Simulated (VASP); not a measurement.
Calculation: PBE GGA, VASP's PBE PAW potentials (set 64) (plane waves; VASP).

VASP input:

### INCAR
```
SYSTEM = NaZn35O36
PREC = Normal; ENCUT = 400; LREAL = Auto
LASPH = .TRUE.; ISYM = 0; NELECT = 641.0
EDIFF = 1E-5; NELM = 100; NELMIN = 4
ALGO = Fast; LMAXMIX = 4
ISMEAR = 0; SIGMA = 0.05
GGA = PE
ISPIN = 2; MAGMOM = 72*0.0139; NUPDOWN = 1
IBRION = 2; NSW = 120; ISIF = 2
EDIFFG = -0.03
LWAVE = .FALSE.; LCHARG = .FALSE.; LORBIT = 10
```

### POSCAR
```
NaZn35O36
1
    4.9323206900    -8.5430313936     0.0000000000
    4.9323206900     8.5430313936     0.0000000000
    0.0000000000     0.0000000000    10.5847753959
Zn O Na
35 36 1
Direct
  0.2222457799   0.1111596018   0.2508487700
  0.1104880991   0.2210267176   0.0002363491
  0.2223054162   0.1111769904   0.7503303911
  0.1095783450   0.2219762093   0.4999453659
  0.2202843853   0.4434952127   0.2491977121
  0.1104444604   0.5561171906   0.0002276219
  0.2220729798   0.4444609546   0.7523172451
  0.1095741064   0.5543590855   0.5000247239
  0.2223211103   0.7777009443   0.2508806101
  0.1111323997   0.8888716376   0.0011971093
  0.2223608258   0.7777911430   0.7503573415
  0.1111592744   0.8887479724   0.5010435325
  0.5554508853   0.1110391289   0.2508936466
  0.4439641993   0.2211333372   0.0004296848
  0.5561772596   0.1114581502   0.7504790801
  0.4455357071   0.2220872117   0.5001208624
  0.5562313416   0.4435380426   0.2495287141
  0.4445705823   0.5557124152   0.9981552809
  0.5556870214   0.4444325454   0.7521590226
  0.5563925217   0.7792654413   0.2497464067
  0.4440075141   0.8894994799   0.0006021365
  0.5557739646   0.7780417017   0.7521770872
  0.4457295410   0.8899900072   0.5001410622
  0.8888800240   0.1109813677   0.2509270047
  0.7777686852   0.2222465376   0.0010853051
  0.8887706366   0.1115404274   0.7503981869
  0.7776916174   0.2221650952   0.4991178524
  0.8889105711   0.4445994773   0.2508747380
  0.7788647455   0.5560172475   0.0004975857
  0.8886821372   0.4439379960   0.7502985456
  0.7771857822   0.5543021630   0.5000492725
  0.8888246642   0.7777278759   0.2508630312
  0.7789268068   0.8895404749   0.0005215179
  0.8889237616   0.7777021580   0.7504845481
  0.7775965951   0.8896611314   0.5002817421
  0.2220889273   0.1110545122   0.4412268862
  0.1102168586   0.2200206221   0.1890117689
  0.2219814131   0.1104822859   0.9397582297
  0.1110266351   0.2221269795   0.6903085592
  0.1982543591   0.4323592506   0.4328276030
  0.1101759360   0.5568046773   0.1889585953
  0.2197873185   0.4432056958   0.9433324988
  0.1109520157   0.5556206051   0.6903329678
  0.2223378091   0.7776712645   0.4412591440
  0.1111071631   0.8888710121   0.1908520131
  0.2220507628   0.7781517564   0.9397984385
  0.1111287685   0.8888819763   0.6905450270
  0.5555428838   0.1110431441   0.4401314181
  0.4431042605   0.2201468758   0.1891636223
  0.5560511364   0.1113432658   0.9397441879
  0.4444953973   0.2220485822   0.6904565035
  0.5664451889   0.4329448794   0.4333448245
  0.4441681116   0.5554596777   0.1905637505
  0.5567862216   0.4432430828   0.9432732891
  0.4445428855   0.5556910660   0.7120790571
  0.5668694291   0.8002288850   0.4334647969
  0.4433097112   0.8896130257   0.1893375113
  0.5568920666   0.7803046392   0.9432627209
  0.4445937954   0.8891837528   0.6904764997
  0.8884696909   0.1107110702   0.4401741900
  0.7777834285   0.2222735318   0.1905962124
  0.8886001855   0.1113569040   0.9396687240
  0.7777928674   0.2222304910   0.6895923983
  0.8883790426   0.4442968429   0.4400883581
  0.7796561107   0.5568020252   0.1892178029
  0.8885564302   0.4439167535   0.9396062673
  0.7779535376   0.5556161658   0.6904329419
  0.8889036017   0.7777557658   0.4412691614
  0.7797880054   0.8896447530   0.1892521871
  0.8894750083   0.7780316938   0.9398807248
  0.7781222327   0.8891501818   0.6905823525
  0.4430690567   0.5548132338   0.5003416793
```

**KPOINTS**
```
Regular mesh
0
gamma
 1 1 1
0 0 0
```

POTCAR, in this order: Zn O Na_pv (PBE.64 set). Program: vasp_gam.

Output

File OUTCAR:
```
 ion  position               nearest neighbor table
   1  0.222  0.111  0.251-  49 2.00  37 2.00  45 2.00  36 2.02
   2  0.110  0.221  0.000-  42 1.99  37 2.00  62 2.00  38 2.00
   3  0.222  0.111  0.750-  51 2.00  47 2.00  39 2.00  38 2.01
   4  0.110  0.222  0.500-  40 1.94  60 1.99  36 2.01  39 2.01
   5  0.220  0.443  0.249-  40 1.95  53 2.01  41 2.01  37 2.01
   6  0.110  0.556  0.000-  42 1.99  41 2.00  66 2.00  46 2.00
   7  0.222  0.444  0.752-  55 1.95  43 2.01  39 2.01  42 2.02
   8  0.110  0.554  0.500-  40 1.94  64 1.99  44 2.01  43 2.01
   9  0.222  0.778  0.251-  57 2.00  41 2.00  45 2.00  44 2.02
  10  0.111  0.889  0.001-  70 2.00  38 2.00  46 2.00  45 2.01
  11  0.222  0.778  0.750-  43 2.00  59 2.00  47 2.00  46 2.01
  12  0.111  0.889  0.501-  68 2.00  44 2.00  36 2.00  47 2.01
  13  0.555  0.111  0.251-  57 2.00  49 2.00  48 2.00  61 2.00
  14  0.444  0.221  0.000-  54 1.99  49 2.00  50 2.00  38 2.00
  15  0.556  0.111  0.750-  63 2.00  59 2.00  51 2.00  50 2.00
  16  0.446  0.222  0.500-  52 1.94  48 1.99  36 2.01  51 2.01
  17  0.556  0.444  0.250-  52 1.95  49 2.01  65 2.01  53 2.01
  18  0.445  0.556  0.998-  58 2.00  54 2.01  42 2.01  53 2.04
  19  0.556  0.444  0.752-  55 1.95  67 2.01  51 2.01  54 2.02
  20  0.556  0.779  0.250-  56 1.95  53 2.01  57 2.01  69 2.01
  21  0.444  0.889  0.001-  58 1.99  57 2.00  50 2.00  46 2.00
  22  0.556  0.778  0.752-  55 1.95  71 2.01  59 2.01  58 2.02
  23  0.446  0.890  0.500-  56 1.94  48 1.99  44 2.01  59 2.01
  24  0.889  0.111  0.251-  69 2.00  37 2.00  60 2.00  61 2.00
...
```

### OSZICAR
```
       N       E                     dE             d eps       ncg     rms          rms(c)
DAV:   1     0.107089330112E+05    0.10709E+05   -0.24603E+05  1552   0.230E+03
DAV:   2     0.237058720091E+04   -0.83383E+04   -0.79574E+04  1552   0.662E+02
DAV:   3    -0.380546601593E+02   -0.24086E+04   -0.22387E+04  1616   0.283E+02
DAV:   4    -0.365326415685E+03   -0.32727E+03   -0.31842E+03  1728   0.114E+02
DAV:   5    -0.376901907765E+03   -0.11575E+02   -0.11475E+02  1736   0.212E+01    0.594E+01
RMM:   6    -0.320635600144E+03    0.56266E+02   -0.20772E+02  1552   0.227E+01    0.459E+01
RMM:   7    -0.321329658663E+03   -0.69406E+00   -0.35489E+01  1552   0.139E+01    0.187E+01
RMM:   8    -0.321778866626E+03   -0.44921E+00   -0.69243E+00  1645   0.455E+00    0.150E+01
RMM:   9    -0.320837408527E+03    0.94146E+00   -0.24041E+00  1600   0.305E+00    0.673E+00
RMM:  10    -0.320726894177E+03    0.11051E+00   -0.63229E-01  1674   0.171E+00    0.255E+00
RMM:  11    -0.320704933255E+03    0.21961E-01   -0.13526E-01  1779   0.797E-01    0.985E-01
RMM:  12    -0.320698637816E+03    0.62954E-02   -0.45112E-02  1720   0.357E-01    0.534E-01
RMM:  13    -0.320700230922E+03   -0.15931E-02   -0.18990E-02  1770   0.218E-01    0.267E-01
RMM:  14    -0.320701799561E+03   -0.15686E-02   -0.36793E-03  1630   0.140E-01    0.110E-01
RMM:  15    -0.320702025573E+03   -0.22601E-03   -0.13856E-03  1657   0.715E-02    0.443E-02
RMM:  16    -0.320702097278E+03   -0.71705E-04   -0.40427E-04  1886   0.321E-02    0.398E-02
RMM:  17    -0.320702097135E+03    0.14322E-06   -0.82385E-05  1304   0.162E-02
   1 F= -.32070210E+03 E0= -.32067547E+03  d E =-.320702E+03  mag=     1.0000
       N       E                     dE             d eps       ncg     rms          rms(c)
DAV:   1    -0.320702425139E+03   -0.32786E-03   -0.24406E-01  1664   0.933E-01    0.821E-02
RMM:   2    -0.320702799430E+03   -0.37429E-03   -0.40448E-03  1554   0.135E-01    0.634E-02
RMM:   3    -0.320702825713E+03   -0.26283E-04   -0.51632E-04  1599   0.484E-02    0.355E-02
RMM:   4    -0.320702828832E+03   -0.31190E-05   -0.80823E-05  1542   0.189E-02
   2 F= -.32070283E+03 E0= -.32067615E+03  d E =-.731697E-03  mag=     1.0000
```

### OUTCAR
```
------------------------ aborting loop because EDIFF is reached ----------------------------------------
  FORCE on cell =-STRESS in cart. coord.  units (eV):
  Direction    XX          YY          ZZ          XY          YZ          ZX
  --------------------------------------------------------------------------------------
  Total      -35.7876035    -35.2813138    -37.3911287     -0.0098694     -0.0013452      0.0152355
  in kB      -64.2788723    -63.3695147    -67.1589978     -0.0177265     -0.0024161      0.0273648
  external PRESSURE =     -64.9357949 kB  Pullay stress =       0.0000000 kB
  volume of cell :      892.02
      direct lattice vectors                 reciprocal lattice vectors
     4.932320690 -8.543031394  0.000000000     0.101372160 -0.058527234  0.000000000
     4.932320690  8.543031394  0.000000000     0.101372160  0.058527234  0.000000000
     0.000000000  0.000000000 10.584775396     0.000000000  0.000000000  0.094475316
  FREE ENERGIE OF THE ION-ELECTRON SYSTEM (eV)
  ---------------------------------------------------
  free  energy   TOTEN  =      -320.7028288325 eV

  energy  without entropy=     -320.6494788374  energy(sigma->0) =     -320.67615383

 total charge

# of ion       s       p       d       tot
------------------------------------------
    1        0.438   0.453   9.877  10.768
    2        0.440   0.458   9.879  10.778
    3        0.438   0.452   9.878  10.768
    4        0.447   0.472   9.874  10.794
    5        0.442   0.461   9.874  10.777
    6        0.440   0.458   9.879  10.778
    7        0.443   0.462   9.875  10.780
    8        0.447   0.472   9.874  10.794
    9        0.438   0.452   9.877  10.767
   10        0.438   0.451   9.879  10.768
   11        0.438   0.452   9.878  10.768
   12        0.440   0.454   9.876  10.769
   13        0.438   0.452   9.877  10.766
   14        0.440   0.458   9.879  10.778
   15        0.439   0.453   9.878  10.770
   16        0.447   0.472   9.874  10.793
   17        0.442   0.460   9.874  10.776
   18        0.432   0.439   9.873  10.745
   19        0.443   0.462   9.875  10.780
   20        0.442   0.460   9.874  10.776
   21        0.440   0.458   9.879  10.777
   22        0.443   0.462   9.875  10.780
   23        0.447   0.472   9.874  10.794
   24        0.438   0.452   9.877  10.766
   25        0.437   0.451   9.879  10.767
   26        0.439   0.453   9.878  10.769
   27        0.437   0.452   9.874  10.763
   28        0.438   0.452   9.877  10.766
   29        0.440   0.458   9.879  10.778
   30        0.439   0.453   9.878  10.770
   31        0.447   0.472   9.874  10.793
   32        0.438   0.453   9.877  10.768
   33        0.440   0.458   9.879  10.778
   34        0.438   0.452   9.878  10.768
   35        0.447   0.472   9.874  10.794
   36        1.573   3.440   0.000   5.013
   37        1.573   3.447   0.000   5.020
   38        1.572   3.448   0.000   5.020
   39        1.572   3.443   0.000   5.015
   40        1.574   3.455   0.000   5.030
   41        1.573   3.447   0.000   5.020
   42        1.574   3.447   0.000   5.020
   43        1.572   3.443   0.000   5.015
   44        1.573   3.440   0.000   5.013
   45        1.573   3.446   0.000   5.018
   46        1.572   3.448   0.000   5.020
   47        1.572   3.446   0.000   5.019
   48        1.575   3.444   0.000   5.019
   49        1.573   3.447   0.000   5.020
   50        1.572   3.448   0.000   5.020
   51        1.572   3.443   0.000   5.015
   52        1.574   3.455   0.000   5.029
   53        1.573   3.432   0.000   5.005
   54        1.573   3.447   0.000   5.020
   55        1.572   3.459   0.000   5.031
   56        1.574   3.455   0.000   5.029
   57        1.573   3.447   0.000   5.020
   58        1.573   3.447   0.000   5.020
   59        1.572   3.443   0.000   5.016
   60        1.576   3.444   0.000   5.019
   61        1.572   3.446   0.000   5.018
   62        1.572   3.448   0.000   5.020
   63        1.572   3.447   0.000   5.019
   64        1.576   3.444   0.000   5.019
   65        1.573   3.447   0.000   5.020
   66        1.572   3.448   0.000   5.020
   67        1.572   3.443   0.000   5.015
   68        1.573   3.441   0.000   5.013
   69        1.573   3.447   0.000   5.020
   70        1.572   3.448   0.000   5.020
   71        1.572   3.443   0.000   5.016
   72        0.071   6.013   0.000   6.084
--------------------------------------------------
tot         72.119 146.099 345.676 563.894

 magnetization (x)

# of ion       s       p       d       tot
------------------------------------------
    1       -0.001  -0.000   0.006   0.005
    2       -0.001  -0.000   0.005   0.004
    3       -0.001  -0.000   0.005   0.004
    4       -0.001  -0.000   0.012   0.010
    5       -0.001  -0.001   0.010   0.008
    6       -0.001  -0.000   0.005   0.004
    7       -0.001  -0.000   0.007   0.007
    8       -0.001  -0.000   0.012   0.010
    9       -0.001  -0.000   0.006   0.005
...
```
(Selected blocks of OUTCAR.)

**CONTCAR**
```
NaZn35O36
   1.00000000000000
     4.9323206900000001   -8.5430313935999997    0.0000000000000000
     4.9323206900000001    8.5430313935999997    0.0000000000000000
     0.0000000000000000    0.0000000000000000   10.5847753958999995
  Zn              O               Na
    35    36     1
Direct
     0.2222532553834903    0.1112214641194982    0.2508840461817955
     0.1104871526222077    0.2210149058259542    0.0002715283945315
     0.2223571627771727    0.1113002261340989    0.7503253607525971
     0.1096664237856531    0.2220884389715116    0.5000005987788710
     0.2203010478269707    0.4434877646121378    0.2492171282505467
     0.1104380866793226    0.5561181459992275    0.0002421619766946
     0.2221814295646689    0.4444819853238391    0.7523686744624581
     0.1096669824718191    0.5542254444718717    0.5000239922251916
     0.2223325491421683    0.7776612527323357    0.2508798708609145
     0.1111331861606783    0.8888755348833897    0.0011769344395793
     0.2224430630921344    0.7777557785552579    0.7503637906753060
     0.1111527003010494    0.8887875791154025    0.5009853142145831
     0.5553629197683706    0.1110060074227017    0.2509043693427387
     0.4439406969514011    0.2211293717992645    0.0004332947269893
     0.5560540403239638    0.1113897963852711    0.7504511969551609
     0.4455897130613408    0.2222345406361414    0.5001475787711864
     0.5561928137314137    0.4435594171961370    0.2495904758609537
     0.4445340467361743    0.5556797457812023    0.9981970481295295
     0.5556245333572493    0.4444638618725044    0.7522787512039135
     0.5563804802333195    0.7792388758455727    0.2497608154524643
     0.4439948235327699    0.8894965255404944    0.0005954821951876
     0.5557412349988229    0.7779649699250895    0.7522962796460942
     0.4458088676986240    0.8899272961750300    0.5001693800357708
     0.8889419364918135    0.1109586962413875    0.2509390971705990
     0.7777718702334082    0.2222471540467671    0.0010229192710748
     0.8887985765131117    0.1114511444641336    0.7503614724337744
     0.7776988186784892    0.2221630196404225    0.4990080906484930
     0.8889506759116328    0.4446770247459739    0.2509058033694194
     0.7788635601419533    0.5560382891883375    0.0004985179345739
     0.8886946755485178    0.4440259668359817    0.7502808514129885
     0.7770843318528752    0.5542380672988351    0.5000859085505933
     0.8887717053055318    0.7777056652392422    0.2508962873155940
     0.7789392775406908    0.8895258304399373    0.0005221073600477
     0.8888012597493441    0.7776554602986208    0.7504916997841423
     0.7774549429288987    0.8896098772785928    0.5003190732426260
     0.2220736813914058    0.1109698351047708    0.4412620056715237
     0.1102030462592624    0.2200424550778663    0.1889921625091813
     0.2219686138268817    0.1104886648143090    0.9397139535233711
     0.1110298108564514    0.2221715903967874    0.6902955297566816
     0.1983125730457923    0.4324851441830313    0.4328328503511679
     0.1102175329030197    0.5568220073994939    0.1889596431103012
     0.2198850748497949    0.4432569141950760    0.9433139354658673
     0.1109524681150399    0.5555866816241760    0.6903171403358711
     0.2222855347259504    0.7777103694294139    0.4412763688826930
     0.1111166416404580    0.8888494588191247    0.1909335058524965
     0.2220525272521139    0.7781331195293751    0.9397549865295199
     0.1111477924060666    0.8888818003015664    0.6904663491398445
     0.5555325193990452    0.1110357454268105    0.4401629256515016
     0.4431300212203430    0.2201740980804086    0.1891452018066194
     0.5560320561299347    0.1113300619984164    0.9397210895062668
     0.4445226579410043    0.2220847830889145    0.6904222479762995
     0.5664514461339584    0.4329501397008841    0.4332772292842231
     0.4442201682702892    0.5554777541451170    0.1905472386656670
     0.5567176860633088    0.4432942608454563    0.9432750335165072
     0.4444653040247717    0.5556386244135484    0.7121207820515937
     0.5668291470208164    0.8001999748183769    0.4334309636019518
     0.4432941850990499    0.8895775266977211    0.1892951704600363
     0.5568397327981053    0.7802100975840225    0.9432768169061306
     0.4445940411837039    0.8891738669746977    0.6904379553150093
     0.8884704631808928    0.1107515150964973    0.4401922930957570
     0.7777746267674071    0.2222542740408407    0.1906278290546579
     0.8886267273077589    0.1113440798678173    0.9396332518387946
     0.7778050432189323    0.2222485264032908    0.6894325239926162
     0.8884330335857628    0.4443211734473947    0.4401409165811505
     0.7796277422060253    0.5567986368723179    0.1891975550978322
     0.8885846320789648    0.4439473611599140    0.9395680134165246
     0.7779338867260857    0.5555703563618200    0.6903875527468263
     0.8889567363389380    0.7777391212742150    0.4412865568949358
     0.7797277139000292    0.8896094490787716    0.1892189187638492
     0.8894820868315029    0.7780458301316535    0.9398530549033287
     0.7780896950548977    0.8891473471979641    0.6905404397588414
     0.4431765093491969    0.5548762292759546    0.5004461060575629
```

At this cut-off the stress carries a Pulay error, which pulls relaxed volumes low. The cell is charged, with a uniform compensating background: the total energy has no correction for the charge's periodic images, and the pressure isn't that of a neutral crystal. The supercell is sampled at Γ alone, which is coarse: total energies, pressure and levels can be off, energies of defects by several tenths of an eV.

The cell is a supercell with a defect, built from ZnO (wurtzite): Na_Zn, charge +2. Na on a Zn site is an acceptor, so this charge only takes more electrons out of the valence band. The holes here spread over the oxygen atoms of the whole cell, so this isn't a localised charge state of the defect. The total moment was held at 1 μB, and no other was tried in this run.
